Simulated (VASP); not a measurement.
OSZICAR of a VASP run on Ga₃₁P₃₁:

### OSZICAR
```
...
RMM:   2    -0.267655803811E+03   -0.18581E-01   -0.32962E-01   314   0.121E+00    0.402E-01
RMM:   3    -0.267659276626E+03   -0.34728E-02   -0.66415E-02   326   0.534E-01    0.274E-01
RMM:   4    -0.267658744391E+03    0.53223E-03   -0.10995E-02   323   0.227E-01    0.119E-01
RMM:   5    -0.267658979863E+03   -0.23547E-03   -0.37794E-03   331   0.116E-01    0.573E-02
RMM:   6    -0.267658997986E+03   -0.18124E-04   -0.95126E-04   356   0.560E-02    0.392E-02
RMM:   7    -0.267659020494E+03   -0.22508E-04   -0.24236E-04   313   0.257E-02    0.929E-03
RMM:   8    -0.267659021405E+03   -0.91052E-06   -0.46614E-05   246   0.126E-02
   2 F= -.26765902E+03 E0= -.26765902E+03  d E =-.331471E+00
       N       E                     dE             d eps       ncg     rms          rms(c)
DAV:   1    -0.267713899942E+03   -0.54879E-01   -0.14636E+00   348   0.230E+00    0.818E-01
RMM:   2    -0.267720073985E+03   -0.61740E-02   -0.11580E-01   314   0.719E-01    0.243E-01
RMM:   3    -0.267721153112E+03   -0.10791E-02   -0.23211E-02   326   0.316E-01    0.161E-01
RMM:   4    -0.267720934840E+03    0.21827E-03   -0.38618E-03   325   0.134E-01    0.677E-02
RMM:   5    -0.267721005629E+03   -0.70789E-04   -0.11899E-03   326   0.666E-02    0.337E-02
RMM:   6    -0.267721012780E+03   -0.71510E-05   -0.34741E-04   343   0.332E-02    0.216E-02
RMM:   7    -0.267721020036E+03   -0.72562E-05   -0.73451E-05   272   0.156E-02
   3 F= -.26772102E+03 E0= -.26772102E+03  d E =-.393469E+00
       N       E                     dE             d eps       ncg     rms          rms(c)
DAV:   1    -0.267812649407E+03   -0.91637E-01   -0.32645E+00   332   0.293E+00    0.918E-01
RMM:   2    -0.267826934271E+03   -0.14285E-01   -0.19581E-01   314   0.889E-01    0.214E-01
RMM:   3    -0.267831009103E+03   -0.40748E-02   -0.44604E-02   323   0.412E-01    0.266E-01
RMM:   4    -0.267830833364E+03    0.17574E-03   -0.54419E-03   339   0.170E-01    0.204E-01
RMM:   5    -0.267830602299E+03    0.23107E-03   -0.23744E-03   316   0.860E-02    0.751E-02
RMM:   6    -0.267830678051E+03   -0.75752E-04   -0.10212E-03   323   0.511E-02    0.375E-02
RMM:   7    -0.267830629744E+03    0.48307E-04   -0.72298E-04   319   0.338E-02    0.410E-02
RMM:   8    -0.267830617860E+03    0.11884E-04   -0.91969E-05   280   0.175E-02    0.998E-03
RMM:   9    -0.267830623105E+03   -0.52448E-05   -0.39389E-05   212   0.940E-03
   4 F= -.26783062E+03 E0= -.26783062E+03  d E =-.109603E+00
       N       E                     dE             d eps       ncg     rms          rms(c)
DAV:   1    -0.267822725734E+03    0.78921E-02   -0.13779E+01   330   0.606E+00    0.210E+00
RMM:   2    -0.267884299685E+03   -0.61574E-01   -0.85197E-01   314   0.185E+00    0.444E-01
RMM:   3    -0.267902961251E+03   -0.18662E-01   -0.20207E-01   328   0.865E-01    0.601E-01
RMM:   4    -0.267901928086E+03    0.10332E-02   -0.22080E-02   334   0.347E-01    0.508E-01
RMM:   5    -0.267900658380E+03    0.12697E-02   -0.10378E-02   319   0.178E-01    0.241E-01
RMM:   6    -0.267900984574E+03   -0.32619E-03   -0.56099E-03   323   0.111E-01    0.863E-02
RMM:   7    -0.267900623593E+03    0.36098E-03   -0.24016E-03   317   0.668E-02    0.740E-02
RMM:   8    -0.267900692346E+03   -0.68753E-04   -0.62915E-04   347   0.370E-02    0.501E-02
RMM:   9    -0.267900653979E+03    0.38367E-04   -0.22926E-04   299   0.201E-02    0.166E-02
RMM:  10    -0.267900656398E+03   -0.24192E-05   -0.36538E-05   216   0.108E-02
   5 F= -.26790066E+03 E0= -.26790066E+03  d E =-.179636E+00
       N       E                     dE             d eps       ncg     rms          rms(c)
DAV:   1    -0.267945148259E+03   -0.44494E-01   -0.31029E+00   340   0.274E+00    0.800E-01
RMM:   2    -0.267957238905E+03   -0.12091E-01   -0.17573E-01   314   0.786E-01    0.210E-01
RMM:   3    -0.267962199217E+03   -0.49603E-02   -0.50780E-02   341   0.371E-01    0.267E-01
RMM:   4    -0.267961820702E+03    0.37851E-03   -0.42368E-03   319   0.143E-01    0.210E-01
RMM:   5    -0.267961598255E+03    0.22245E-03   -0.22525E-03   323   0.789E-02    0.127E-01
RMM:   6    -0.267961722949E+03   -0.12469E-03   -0.15268E-03   324   0.523E-02    0.451E-02
RMM:   7    -0.267961589534E+03    0.13342E-03   -0.40832E-04   305   0.280E-02    0.303E-02
RMM:   8    -0.267961600199E+03   -0.10665E-04   -0.23670E-04   284   0.174E-02    0.342E-02
RMM:   9    -0.267961596380E+03    0.38186E-05   -0.23453E-05   205   0.856E-03
   6 F= -.26796160E+03 E0= -.26796160E+03  d E =-.609400E-01
       N       E                     dE             d eps       ncg     rms          rms(c)
DAV:   1    -0.267912917199E+03    0.48683E-01   -0.11836E+01   322   0.539E+00    0.186E+00
RMM:   2    -0.267960448322E+03   -0.47531E-01   -0.69888E-01   314   0.156E+00    0.420E-01
RMM:   3    -0.267980717558E+03   -0.20269E-01   -0.20708E-01   344   0.737E-01    0.565E-01
RMM:   4    -0.267979152871E+03    0.15647E-02   -0.16535E-02   318   0.282E-01    0.513E-01
RMM:   5    -0.267977982197E+03    0.11707E-02   -0.90199E-03   323   0.157E-01    0.333E-01
RMM:   6    -0.267978577607E+03   -0.59541E-03   -0.82850E-03   325   0.113E-01    0.984E-02
RMM:   7    -0.267977920587E+03    0.65702E-03   -0.18693E-03   317   0.609E-02    0.721E-02
RMM:   8    -0.267977957138E+03   -0.36551E-04   -0.10988E-03   317   0.364E-02    0.841E-02
RMM:   9    -0.267977945273E+03    0.11865E-04   -0.15066E-04   273   0.188E-02    0.346E-02
RMM:  10    -0.267977953227E+03   -0.79540E-05   -0.50037E-05   219   0.101E-02
   7 F= -.26797795E+03 E0= -.26797795E+03  d E =-.772968E-01
       N       E                     dE             d eps       ncg     rms          rms(c)
DAV:   1    -0.267979387609E+03   -0.14423E-02   -0.17599E+00   324   0.206E+00    0.525E-01
RMM:   2    -0.267986324202E+03   -0.69366E-02   -0.98400E-02   314   0.593E-01    0.152E-01
RMM:   3    -0.267988922228E+03   -0.25980E-02   -0.26695E-02   337   0.279E-01    0.183E-01
RMM:   4    -0.267988779561E+03    0.14267E-03   -0.25696E-03   321   0.109E-01    0.125E-01
RMM:   5    -0.267988681941E+03    0.97620E-04   -0.15778E-03   318   0.617E-02    0.493E-02
RMM:   6    -0.267988754939E+03   -0.72998E-04   -0.50728E-04   326   0.353E-02    0.323E-02
RMM:   7    -0.267988711799E+03    0.43140E-04   -0.66257E-04   322   0.263E-02    0.212E-02
RMM:   8    -0.267988698221E+03    0.13579E-04   -0.79051E-05   242   0.133E-02    0.851E-03
RMM:   9    -0.267988699576E+03   -0.13556E-05   -0.13128E-05   203   0.607E-03
   8 F= -.26798870E+03 E0= -.26798870E+03  d E =-.880432E-01
       N       E                     dE             d eps       ncg     rms          rms(c)
DAV:   1    -0.268009263238E+03   -0.20565E-01   -0.53732E-01   332   0.137E+00    0.452E-01
RMM:   2    -0.268011860271E+03   -0.25970E-02   -0.40809E-02   314   0.438E-01    0.113E-01
RMM:   3    -0.268012388345E+03   -0.52807E-03   -0.79245E-03   325   0.194E-01    0.951E-02
RMM:   4    -0.268012350756E+03    0.37589E-04   -0.11564E-03   324   0.801E-02    0.524E-02
RMM:   5    -0.268012355434E+03   -0.46776E-05   -0.43051E-04   315   0.418E-02    0.178E-02
RMM:   6    -0.268012358319E+03   -0.28846E-05   -0.11297E-04   322   0.210E-02    0.142E-02
RMM:   7    -0.268012361556E+03   -0.32374E-05   -0.38225E-05   239   0.112E-02
   9 F= -.26801236E+03 E0= -.26801236E+03  d E =-.236620E-01
       N       E                     dE             d eps       ncg     rms          rms(c)
DAV:   1    -0.268014764981E+03   -0.24067E-02   -0.13128E-01   356   0.677E-01    0.224E-01
RMM:   2    -0.268015408108E+03   -0.64313E-03   -0.99056E-03   314   0.216E-01    0.562E-02
RMM:   3    -0.268015541351E+03   -0.13324E-03   -0.19320E-03   326   0.962E-02    0.474E-02
RMM:   4    -0.268015534447E+03    0.69041E-05   -0.28914E-04   327   0.397E-02    0.266E-02
RMM:   5    -0.268015536159E+03   -0.17119E-05   -0.10210E-04   309   0.205E-02    0.917E-03
RMM:   6    -0.268015536585E+03   -0.42647E-06   -0.24898E-05   199   0.103E-02
  10 F= -.26801554E+03 E0= -.26801554E+03  d E =-.268370E-01
       N       E                     dE             d eps       ncg     rms          rms(c)
DAV:   1    -0.268018684821E+03   -0.31487E-02   -0.92527E-02   340   0.583E-01    0.198E-01
RMM:   2    -0.268019153462E+03   -0.46864E-03   -0.70758E-03   314   0.183E-01    0.524E-02
RMM:   3    -0.268019252609E+03   -0.99147E-04   -0.14013E-03   334   0.804E-02    0.424E-02
RMM:   4    -0.268019240126E+03    0.12483E-04   -0.18012E-04   319   0.322E-02    0.213E-02
RMM:   5    -0.268019242083E+03   -0.19572E-05   -0.77386E-05   304   0.174E-02
  11 F= -.26801924E+03 E0= -.26801924E+03  d E =-.370550E-02
       N       E                     dE             d eps       ncg     rms          rms(c)
DAV:   1    -0.268019367208E+03   -0.12708E-03   -0.62033E-03   372   0.152E-01    0.533E-02
RMM:   2    -0.268019403685E+03   -0.36477E-04   -0.53021E-04   314   0.497E-02    0.149E-02
RMM:   3    -0.268019412549E+03   -0.88635E-05   -0.10892E-04   326   0.222E-02    0.129E-02
RMM:   4    -0.268019411886E+03    0.66257E-06   -0.13878E-05   190   0.900E-03
  12 F= -.26801941E+03 E0= -.26801941E+03  d E =-.387530E-02
       N       E                     dE             d eps       ncg     rms          rms(c)
DAV:   1    -0.268020279727E+03   -0.86718E-03   -0.27041E-02   324   0.306E-01    0.912E-02
RMM:   2    -0.268020420976E+03   -0.14125E-03   -0.17703E-03   314   0.927E-02    0.228E-02
RMM:   3    -0.268020455436E+03   -0.34460E-04   -0.36949E-04   337   0.419E-02    0.241E-02
RMM:   4    -0.268020454190E+03    0.12462E-05   -0.43165E-05   245   0.165E-02
  13 F= -.26802045E+03 E0= -.26802045E+03  d E =-.104230E-02
```

**Question.** Which electronic solver shows in the log?

**Answer.** Each ionic step opens with blocked Davidson (DAV) and then goes on with RMM-DIIS (RMM). The INCAR had ALGO = Fast.

**Question.** Can the final energy be trusted as converged?

**Answer.** The run converged. It stopped with EDIFF = 1E-5, NELM = 100, NSW = 60 and EDIFFG = -0.03 after 13 ionic steps (PBE GGA, plane waves, VASP's PBE PAW potentials (set 64)). The cell is charged, with a uniform compensating background. The supercell is sampled at Γ alone, which is coarse: total energies, pressure and levels can be off, energies of defects by several tenths of an eV.

The cell is a supercell with a defect, built from GaP (zinc blende): vac_Ga-vac_P, charge -2. The run is not spin-polarised, so no state with unpaired spins was tried.
